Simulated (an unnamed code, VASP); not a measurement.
# Al19As18H30 (H-capped AlAs nanowire along [111]) in two plane-wave programs, part 2 of 2

Aim: how closely do two programs agree when they are given the same cell, functional and k mesh? Of the first pair: The structure shown is the start of the unnamed-code relaxation below; VASP solves that cell, so the two are compared at the walk's first step.

VASP 6.6.1 and the unnamed code.

So far: The structure; the unnamed code: relaxation, PBE.

### 3. VASP: single point, PBE, start cell, pair 1

Level of this step: PBE; plane waves and PAW (Al, As, H) (VASP).

The same cell, functional, mesh and smearing now go to VASP, with its own data sets.

Lines of VASP's logs that name or quote its potential files are left out.

File INCAR:

```
SYSTEM = Al19As18H30
PREC = Accurate
ENCUT = 400
EDIFF = 1E-06
NELM = 120
ISMEAR = -1
SIGMA = 0.025
LREAL = Auto
ALGO = Normal
GGA = PE
NBANDS = 136
LORBIT = 11
LWAVE = .FALSE.
LCHARG = .FALSE.
ISIF = 2
LASPH = .TRUE.
GGA_COMPAT = .FALSE.
KPAR = 2
```

File POSCAR:

```
Al19As18H30
1.0
   19.5859900000      0.0000000000      0.0000000000
    0.0000000000     21.1670800000      0.0000000000
    0.0000000000      0.0000000000      9.8051400000
Al As H
19 18 30
Direct
    0.3952314894      0.3307919656      0.9937135013
    0.3977281720      0.4468117473      0.3424938349
    0.2852804479      0.3869782700      0.6548606139
    0.3925203679      0.6705601339      0.9936625076
    0.2878792443      0.5028279763      0.9936217127
    0.2856276349      0.6158478165      0.3264818248
    0.4008681716      0.5542096501      0.6764615294
    0.6043809887      0.3307777927      0.9938154886
    0.6019608914      0.4467786771      0.3425550273
    0.4997807106      0.2724088537      0.3270937488
    0.4999491984      0.3957182568      0.6765227218
    0.6072095411      0.6705081665      0.9937033026
    0.4998521903      0.5014201297      0.0028148502
    0.4998879301      0.6104715435      0.3424836361
    0.5016187591      0.7305306164      0.6548402165
    0.5988208919      0.5542521689      0.6765023243
    0.7134589571      0.3852208240      0.6550339924
    0.7118098192      0.5027807331      0.9937338988
    0.7141278026      0.6158194706      0.3267673893
    0.4015880739      0.3376516742      0.2482983415
    0.3939805953      0.4447613936      0.5919956268
    0.2967325114      0.3928600449      0.9093903810
    0.3958288552      0.6619618766      0.2481759567
    0.2975494218      0.5044909359      0.2480943668
    0.2976923811      0.6087093732      0.5804608603
    0.3956705788      0.5570820349      0.9259939175
    0.5979988757      0.3376280526      0.2483391364
    0.6059075901      0.4448086368      0.5920466204
    0.4998113447      0.3901199410      0.9260857061
    0.6039725334      0.6619193578      0.2481963542
    0.4998624016      0.5013587136      0.2544175810
    0.4998215561      0.6145202834      0.5919752293
    0.4998879301      0.7184080185      0.9093495860
    0.6040491188      0.5570206188      0.9260449111
    0.7029106009      0.3927797315      0.9095229645
    0.7021702758      0.5044578657      0.2482677453
    0.7013176255      0.6099282471      0.5807362261
    0.3959411804      0.2593508410      0.9421181136
    0.3389820989      0.3045578323      0.3058803852
    0.2938018451      0.3157213938      0.6025615137
    0.2231799363      0.4300593185      0.6033162199
    0.2345196745      0.3597095112      0.9689815750
    0.3253090602      0.7058082645      0.9423220882
    0.3960688227      0.7286692354      0.3058089941
    0.2213418877      0.5391107323      0.9421589085
    0.2352191541      0.4709482838      0.3057070067
    0.2185388637      0.6517904217      0.2789047377
    0.2341520648      0.5792107367      0.6415206718
    0.2912796341      0.6737018049      0.6440397587
    0.6035283384      0.2593319438      0.9422812933
    0.6605691109      0.3045105891      0.3060333662
    0.4996990196      0.2006700972      0.2794860655
    0.4428318405      0.2481211391      0.6447740675
    0.5599104258      0.2495998503      0.6419694160
    0.6744514829      0.7056381891      0.9421895047
    0.6036304522      0.7286078193      0.3059109814
    0.4317320697      0.7606197926      0.6004095811
    0.5739817084      0.7573978083      0.6053865626
    0.5000104667      0.7848319182      0.9689713762
    0.7022877067      0.3137891481      0.6057333195
    0.7766776150      0.4260200273      0.6006033570
    0.7649906898      0.3594780196      0.9692773382
    0.7783880212      0.5389690028      0.9422099022
    0.7644903321      0.4708679705      0.3058191928
    0.7813493216      0.6515494816      0.2791393086
    0.7654399905      0.5829807418      0.6447740675
    0.7050498851      0.6757285370      0.6412147098
```

File KPOINTS:

```
Automatic mesh
0
Gamma
1 1 2
0 0 0
```

Potentials, in the order of the species: Al, As and H (PBE family, release 64).

Launch:

```sh
$ mpirun -np 8 vasp_std
```

Numbers of over 12 decimals in the logs are rounded to 6 here.

Output:

```text
[banner, memory and clock lines left out]
running    8 mpi-ranks, on    1 nodes
[...]
|                                                                             |
|           W    W    AA    RRRRR   N    N  II  N    N   GGGG   !!!           |
|           W    W   A  A   R    R  NN   N  II  NN   N  G    G  !!!           |
|           W    W  A    A  R    R  N N  N  II  N N  N  G       !!!           |
|           W WW W  AAAAAA  RRRRR   N  N N  II  N  N N  G  GGG   !            |
|           WW  WW  A    A  R   R   N   NN  II  N   NN  G    G                |
|           W    W  A    A  R    R  N    N  II  N    N   GGGG   !!!           |
|                                                                             |
|     For optimal performance we recommend to set                             |
|       NCORE = 2 up to number-of-cores-per-socket                            |
|     NCORE specifies how many cores store one orbital (NPAR=cpu/NCORE).      |
|     This setting can greatly improve the performance of VASP for DFT.       |
|     The default, NCORE=1 might be grossly inefficient on modern             |
|     multi-core architectures or massively parallel machines. Do your        |
|     Unfortunately you need to use the default for GW and RPA                |
|     calculations (for HF NCORE is supported but not extensively tested      |
|     yet).                                                                   |
|                                                                             |

 LDA part: xc-table for (Slater+PW92), standard interpolation
 POSCAR, INCAR and KPOINTS ok, starting setup
[...]
entering main loop
       N       E                     dE             d eps       ncg     rms          rms(c)
DAV:   1     0.826683746190E+03    0.82668E+03   -0.43364E+04   576   0.710E+02
DAV:   2    -0.121070591245E+03   -0.94775E+03   -0.91348E+03   776   0.152E+02
DAV:   3    -0.263500461613E+03   -0.14243E+03   -0.14122E+03   640   0.602E+01
DAV:   4    -0.270145623207E+03   -0.66452E+01   -0.66236E+01   712   0.152E+01
[...]
DAV:  25    -0.257390345704E+03   -0.72532E-05   -0.17724E-07   520   0.599E-04    0.241E-04
DAV:  26    -0.257390349096E+03   -0.33920E-05   -0.76901E-08   496   0.401E-04    0.133E-04
DAV:  27    -0.257390350027E+03   -0.93096E-06   -0.14256E-08   480   0.231E-04
   1 F= -.25739035E+03 E0= -.25737665E+03  d E =-.274032E-01
```

Hardware: 8 MPI ranks of AMD EPYC 7R43 (Zen 3), shared host.

OUTCAR, selected parts (step 3):

```text
 POSITION                                       TOTAL-FORCE (eV/Angst)
 -----------------------------------------------------------------------------------
      7.74100      7.00190      9.74350         0.020477     -0.211873     -0.275787
      7.78990      9.45770      3.35820        -0.008558      0.013072     -0.025263
      5.58750      8.19120      6.42100        -0.031879     -0.198685     -0.047707
      7.68790     14.19380      9.74300        -0.002407      0.027838     -0.008415
      5.63840     10.64340      9.74260        -0.022889     -0.026635     -0.013463
      5.59430     13.03570      3.20120        -0.001440      0.007190     -0.002546
      7.85140     11.73100      6.63280         0.074744      0.107399      0.054138
     11.83740      7.00160      9.74450        -0.019037     -0.210257     -0.273070
     11.79000      9.45700      3.35880         0.012267      0.011122     -0.023499
      9.78870      5.76610      3.20720         0.015172     -0.040011      0.236902
      9.79200      8.37620      6.63340         0.010916     -0.275424      0.121212
     11.89280     14.19270      9.74340         0.000409      0.026462     -0.004786
      9.79010     10.61360      0.02760        -0.000351      0.094006     -0.066391
      9.79080     12.92190      3.35810         0.001097      0.039024     -0.006869
[...]
-----------------------------------------------------------------------------------
    total drift:                                0.006139      0.003627     -0.001204

  FREE ENERGIE OF THE ION-ELECTRON SYSTEM (eV)
  ---------------------------------------------------
  free  energy   TOTEN  =      -257.3903500270 eV

  energy  without entropy=     -257.3629468456  energy(sigma->0) =     -257.37664844

[... 2 further parts left out ...]
```

### 4. Differences

Known differences besides the potentials themselves: the data sets hold 357 valence electrons in the unnamed code (on its PAW soft_1 files) and 177 in VASP; the cutoff is 420 eV in the unnamed code and 400 eV in VASP (PREC = Accurate, projectors in real space). Total energies have different zeros and are not compared.

Forces on 10 of the 67 atoms, those with the largest forces and the largest differences (eV/Å; atoms numbered as in POSCAR):

```csv
atom,"unnamed code x, y, z","VASP x, y, z"
Al1,"0.020, -0.206, -0.277","0.020, -0.212, -0.276"
Al8,"-0.018, -0.207, -0.275","-0.019, -0.210, -0.273"
Al11,"0.011, -0.262, 0.128","0.011, -0.275, 0.121"
As20,"0.036, -0.025, 0.381","0.102, 0.017, 0.347"
As25,"-0.023, -0.028, -0.010","0.052, -0.070, -0.079"
As27,"-0.038, -0.026, 0.382","-0.099, 0.011, 0.350"
As37,"0.021, -0.025, -0.012","-0.055, -0.071, -0.077"
H48,"0.007, -0.005, 0.002","-0.068, -0.043, 0.038"
H53,"0.408, 0.573, -0.413","0.408, 0.573, -0.413"
H54,"-0.439, 0.569, -0.407","-0.437, 0.568, -0.406"
```

The forces differ by 31 meV/Å r.m.s., which is 27.0 % of the r.m.s. force of 0.115 eV/Å (both taken over all components). Where the cell holds vacuum, a pressure given here is an average over it and none of the material.

### 5. The unnamed code: relaxation, PBE

This run makes the geometry at which the two programs are then compared.

The structure compared here is the end of the unnamed-code relaxation.

This is the run of step 2 again, met here at its other cell.

### 6. VASP: single point, PBE, relaxed atoms in a fixed cell, pair 2

The same cell, functional, mesh and smearing now go to VASP, with its own data sets.

INCAR is that of step 3.

File POSCAR:

```
Al19As18H30
1.0
   19.5859900000      0.0000000000      0.0000000000
    0.0000000000     21.1670800000      0.0000000000
    0.0000000000      0.0000000000      9.8051400000
Al As H
19 18 30
Direct
    0.3960900000      0.3290900000      0.9852800000
    0.3949400000      0.4438300000      0.3441200000
    0.2816100000      0.3871800000      0.6536200000
    0.3925200000      0.6687700000      0.9934200000
    0.2876800000      0.5005100000      0.9947100000
    0.2859200000      0.6147000000      0.3297400000
    0.4018000000      0.5475400000      0.6770700000
    0.6022500000      0.3285300000      0.9849300000
    0.6046600000      0.4433500000      0.3437500000
    0.4994200000      0.2894700000      0.3583200000
    0.4997800000      0.3750000000      0.6466800000
    0.6078400000      0.6682100000      0.9934100000
    0.4997500000      0.5008900000      0.0031600000
    0.5000100000      0.6061400000      0.3407500000
    0.5006600000      0.7245800000      0.6518900000
    0.5980400000      0.5471900000      0.6767900000
    0.7180600000      0.3866800000      0.6534300000
    0.7118200000      0.4993600000      0.9939900000
    0.7141600000      0.6138200000      0.3293700000
    0.3995200000      0.3369200000      0.2418700000
    0.3948300000      0.4377200000      0.5958500000
    0.2957600000      0.3908100000      0.9084800000
    0.3964200000      0.6591100000      0.2481400000
    0.2964800000      0.5036400000      0.2495400000
    0.2994300000      0.6040600000      0.5828400000
    0.3952600000      0.5552100000      0.9270500000
    0.5993600000      0.3365200000      0.2413300000
    0.6048800000      0.4373400000      0.5955100000
    0.4993400000      0.3907400000      0.9252000000
    0.6038200000      0.6586300000      0.2480800000
    0.4998600000      0.4956200000      0.2582800000
    0.5000200000      0.6081600000      0.5912200000
    0.5003200000      0.7149700000      0.9071700000
    0.6045200000      0.5546700000      0.9267900000
    0.7030100000      0.3896100000      0.9081100000
    0.7033100000      0.5028100000      0.2488300000
    0.7009100000      0.6029200000      0.5824600000
    0.3964800000      0.2569600000      0.9401500000
    0.3371800000      0.3018700000      0.2954500000
    0.2823600000      0.3161600000      0.5983300000
    0.2232500000      0.4359800000      0.6080800000
    0.2344200000      0.3574200000      0.9710000000
    0.3255200000      0.7046200000      0.9431800000
    0.3989300000      0.7255700000      0.3068600000
    0.2214800000      0.5373800000      0.9434200000
    0.2338600000      0.4703700000      0.3065800000
    0.2191500000      0.6519100000      0.2851600000
    0.2351000000      0.5759200000      0.6435200000
    0.2959200000      0.6685000000      0.6499400000
    0.6014200000      0.2563600000      0.9400800000
    0.6614600000      0.3010600000      0.2946500000
    0.4991200000      0.2180600000      0.4059400000
    0.4998600000      0.3038000000      0.7019100000
    0.4993500000      0.3459900000      0.4765700000
    0.6750400000      0.7037500000      0.9432300000
    0.6017000000      0.7251600000      0.3064900000
    0.4297300000      0.7529200000      0.5984200000
    0.5721700000      0.7520300000      0.5993500000
    0.5005700000      0.7822600000      0.9620300000
    0.7176300000      0.3158900000      0.5967700000
    0.7765200000      0.4356600000      0.6094600000
    0.7640700000      0.3560200000      0.9712000000
    0.7782200000      0.5357600000      0.9421800000
    0.7658600000      0.4694000000      0.3058500000
    0.7810200000      0.6508900000      0.2847100000
    0.7648500000      0.5735000000      0.6419500000
    0.7058400000      0.6670900000      0.6503800000
```

KPOINTS is that of step 3.

Launch:

```sh
$ mpirun -np 8 vasp_std
```

Output:

```text
[banner, memory and clock lines left out]
running    8 mpi-ranks, on    1 nodes
[...]
[... a notice as in an earlier step ...]

 LDA part: xc-table for (Slater+PW92), standard interpolation
 POSCAR, INCAR and KPOINTS ok, starting setup
[...]
entering main loop
       N       E                     dE             d eps       ncg     rms          rms(c)
DAV:   1     0.834575743548E+03    0.83458E+03   -0.43410E+04   576   0.711E+02
DAV:   2    -0.126185347660E+03   -0.96076E+03   -0.92926E+03   792   0.152E+02
DAV:   3    -0.268279076235E+03   -0.14209E+03   -0.14092E+03   656   0.603E+01
DAV:   4    -0.274604995959E+03   -0.63259E+01   -0.63068E+01   704   0.149E+01
[...]
DAV:  25    -0.261981459382E+03   -0.77940E-05   -0.22852E-07   504   0.126E-03    0.248E-04
DAV:  26    -0.261981463853E+03   -0.44712E-05   -0.24964E-07   496   0.816E-04    0.720E-04
DAV:  27    -0.261981464851E+03   -0.99815E-06   -0.35878E-08   520   0.570E-04
   1 F= -.26198146E+03 E0= -.26198139E+03  d E =-.149814E-03
```

From OUTCAR (step 6):

```text
 POSITION                                       TOTAL-FORCE (eV/Angst)
 -----------------------------------------------------------------------------------
      7.75781      6.96587      9.66081        -0.002324     -0.003590      0.009257
      7.73529      9.39459      3.37414        -0.000074     -0.006891     -0.010187
      5.51561      8.19547      6.40884        -0.005071      0.003001      0.000218
      7.68789     14.15591      9.74062        -0.005860      0.004371      0.002043
      5.63450     10.59434      9.75327        -0.002349     -0.001570     -0.003606
      5.60003     13.01140      3.23315        -0.001681      0.001680      0.004040
      7.86965     11.58982      6.63877        -0.001006      0.005573     -0.002728
     11.79566      6.95402      9.65738         0.002274     -0.008791      0.000414
     11.84286      9.38442      3.37052        -0.001908      0.002156     -0.004928
      9.78164      6.12723      3.51338        -0.005450      0.012551      0.017183
      9.78869      7.93765      6.34079        -0.000600      0.044896     -0.038072
     11.90515     14.14405      9.74052         0.005803      0.000797     -0.000657
      9.78810     10.60238      0.03098         0.000712     -0.012163      0.001474
      9.79319     12.83021      3.34110        -0.001525      0.000620     -0.001802
[...]
-----------------------------------------------------------------------------------
    total drift:                               -0.024624     -0.006133     -0.007348

  FREE ENERGIE OF THE ION-ELECTRON SYSTEM (eV)
  ---------------------------------------------------
  free  energy   TOTEN  =      -261.9814648515 eV

  energy  without entropy=     -261.9813150375  energy(sigma->0) =     -261.98138994

[... 2 parts as in an earlier step ...]
```

### 7. Differences

What differs besides the data sets and the points named for the pairs above, as far as they apply: the data sets hold 357 valence electrons in the unnamed code (on its PAW soft_1 files) and 177 in VASP. Total energies have different zeros and are not compared.

Forces on 7 of the 67 atoms, those with the largest forces and the largest differences (eV/Å; atoms numbered as in POSCAR):

```csv
atom,"unnamed code x, y, z","VASP x, y, z"
As25,"-0.003, -0.001, -0.003","0.072, -0.045, -0.070"
As37,"0.002, -0.004, -0.001","-0.074, -0.043, -0.071"
H44,"0.001, 0.000, -0.001","0.004, 0.084, 0.033"
H46,"0.000, -0.001, -0.001","-0.073, -0.043, 0.033"
H49,"0.001, -0.001, 0.001","-0.003, 0.084, 0.043"
H62,"0.000, -0.001, -0.001","0.072, -0.043, 0.037"
H67,"-0.002, 0.000, 0.002","0.004, 0.083, 0.043"
```

The forces differ by 31 meV/Å r.m.s., where the r.m.s. force is 0.008 eV/Å in the unnamed code and 0.032 eV/Å in VASP: the atoms lie near their places of rest in the unnamed code, so a percentage would say little (all taken over all components). Where the cell holds vacuum, a pressure given here is an average over it and none of the material.

### 8. Results

```json
{
  "r.m.s. force difference (single point, PBE, start cell, pair 1)": "31 meV/Å",
  "r.m.s. force difference (single point, PBE, relaxed atoms in a fixed cell, pair 2)": "31 meV/Å"
}
```

In words: The r.m.s. force difference is 31 meV/Å (single point, PBE, start cell, pair 1), beyond the 12 meV/Å picked in this series as the mark of a large difference. The data sets hold unlike numbers of valence electrons (357 in the unnamed code and 177 in VASP), so part of the differences may come from the potentials. What causes the difference of the single point, PBE, start cell, pair 1 pair stays open here. What causes the difference of the single point, PBE, relaxed atoms in a fixed cell, pair 2 pair stays open here. How closely two codes agree says nothing of how well the functional describes the real material.

[Lines on the potential files, build, host, timing and source positions are cut from VASP's logs without a mark.]

[Logs are printed without paths, hosts, clocks, repeated set-up lines and the standing remarks that a program may print on its own settings, such as how far it seeks lower states.]

[Hosts, paths, dates, database ids (printed as entryN), source tags and the programs' standing remarks are cut or masked in the printed files.]

[VASP runs that did not converge can be left out without a line of their own.]
